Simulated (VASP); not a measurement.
Computed with PBE GGA, VASP's PBE PAW potentials (set 64) (plane waves; VASP).

A VASP calculation is set up with these files.

File POSCAR:
```
InAs(110) slab
1
    6.1897182090     0.0000000000     0.0000000000
    0.0000000000     4.3767916232     0.0000000000
    0.0000000000     0.0000000000    28.4514595454
In As
6 6
Direct
  0.9461860853   0.0000000000   0.6755562600
  0.5195462275   0.5000000000   0.6199310974
  0.0155279829   0.0000000000   0.5365361308
  0.5155279829   0.5000000000   0.4634638692
  0.0195462275   0.0000000000   0.3800689026
  0.4461860853   0.5000000000   0.3244437400
  0.2680658721   0.0000000000   0.6141515128
  0.7370237043   0.5000000000   0.7020563502
  0.2636501279   0.0000000000   0.4595890643
  0.7636501279   0.5000000000   0.5404109357
  0.2370237043   0.0000000000   0.2979436498
  0.7680658721   0.5000000000   0.3858484872
```

### INCAR
```
SYSTEM = InAs(110) slab
PREC = Normal; ENCUT = 400; LREAL = F
LASPH = T
EDIFF = 1E-6; NELM = 100; NELMIN = 4
ALGO = Normal; LMAXMIX = 4
ISMEAR = 0; SIGMA = 0.05
GGA = PE
LWAVE = F; LCHARG = F; LORBIT = 11
LVHAR = T
DIPOL = 0.5 0.5 0.5
LDIPOL = T; IDIPOL = 3
```

**KPOINTS**
```
kpoints
0
gamma
4 5 1
0 0 0
```

POTCAR, in this order: In_d As (PBE.64 set). Program: vasp_std. Read from the step before: WAVECAR.

The run wrote:

OSZICAR:
```
       N       E                     dE             d eps       ncg     rms          rms(c)
DAV:   1    -0.447591839886E+02   -0.44759E+02   -0.79606E-06   968   0.237E-02    0.299E-03
DAV:   2    -0.447591838407E+02    0.14793E-06   -0.23122E-06   960   0.169E-02    0.155E-03
DAV:   3    -0.447591838292E+02    0.11460E-07   -0.81450E-07   736   0.529E-03    0.127E-03
DAV:   4    -0.447591838349E+02   -0.57098E-08   -0.23030E-07   720   0.439E-03
   1 F= -.44759184E+02 E0= -.44759184E+02  d E =-.103514E-11
```

File OUTCAR:
```
------------------------ aborting loop because EDIFF is reached ----------------------------------------
  FORCE on cell =-STRESS in cart. coord.  units (eV):
  Direction    XX          YY          ZZ          XY          YZ          ZX
  --------------------------------------------------------------------------------------
  Total       -1.2832829     -1.9983224     -0.5599548      0.0000000      0.0000000      0.0000000
  in kB       -2.6674831     -4.1537930     -1.1639445      0.0000000      0.0000000      0.0000000
  external PRESSURE =      -2.6617402 kB  Pullay stress =       0.0000000 kB
  volume of cell :      770.78
      direct lattice vectors                 reciprocal lattice vectors
     6.189718209  0.000000000  0.000000000     0.161558243  0.000000000  0.000000000
     0.000000000  4.376791623  0.000000000     0.000000000  0.228477864  0.000000000
     0.000000000  0.000000000 28.451459545     0.000000000  0.000000000  0.035147582
 POSITION                                       TOTAL-FORCE (eV/Angst)
 -----------------------------------------------------------------------------------
      5.85663      0.00000     19.22056         0.001081      0.000000     -0.026152
      3.21584      2.18840     17.63794        -0.004075      0.000000     -0.017543
      0.09611      0.00000     15.26524         0.002045      0.000000     -0.011162
      3.19097      2.18840     13.18622         0.002045      0.000000      0.011162
      0.12099      0.00000     10.81352        -0.004075      0.000000      0.017543
      2.76177      2.18840      9.23090         0.001081      0.000000      0.026152
      1.65925      0.00000     17.47351         0.029268      0.000000     -0.002694
      4.56197      2.18840     19.97453        -0.012277      0.000000     -0.004448
      1.63192      0.00000     13.07598        -0.016041      0.000000     -0.023849
      4.72678      2.18840     15.37548        -0.016041      0.000000      0.023849
      1.46711      0.00000      8.47693        -0.012277      0.000000      0.004448
      4.75411      2.18840     10.97795         0.029268      0.000000      0.002694
 -----------------------------------------------------------------------------------
    total drift:                                0.000272      0.000000     -0.000036
  FREE ENERGIE OF THE ION-ELECTRON SYSTEM (eV)
  ---------------------------------------------------
  free  energy   TOTEN  =       -44.7591838349 eV

  energy  without entropy=      -44.7591838349  energy(sigma->0) =      -44.75918383

 total charge

# of ion       s       p       d       tot
------------------------------------------
    1        0.913   0.587   9.867  11.367
    2        0.847   0.659   9.878  11.385
    3        0.850   0.663   9.879  11.391
    4        0.850   0.663   9.879  11.391
    5        0.847   0.659   9.878  11.385
    6        0.913   0.587   9.867  11.367
    7        1.228   1.521   0.019   2.768
    8        1.270   1.433   0.018   2.721
    9        1.227   1.518   0.018   2.763
   10        1.227   1.518   0.018   2.763
   11        1.270   1.433   0.018   2.721
   12        1.228   1.521   0.019   2.768
--------------------------------------------------
tot         12.672  12.761  59.357  84.789
```
(Selected blocks of OUTCAR.)

The cell is a thin slab with vacuum, built from InAs (zinc blende): (110) face.
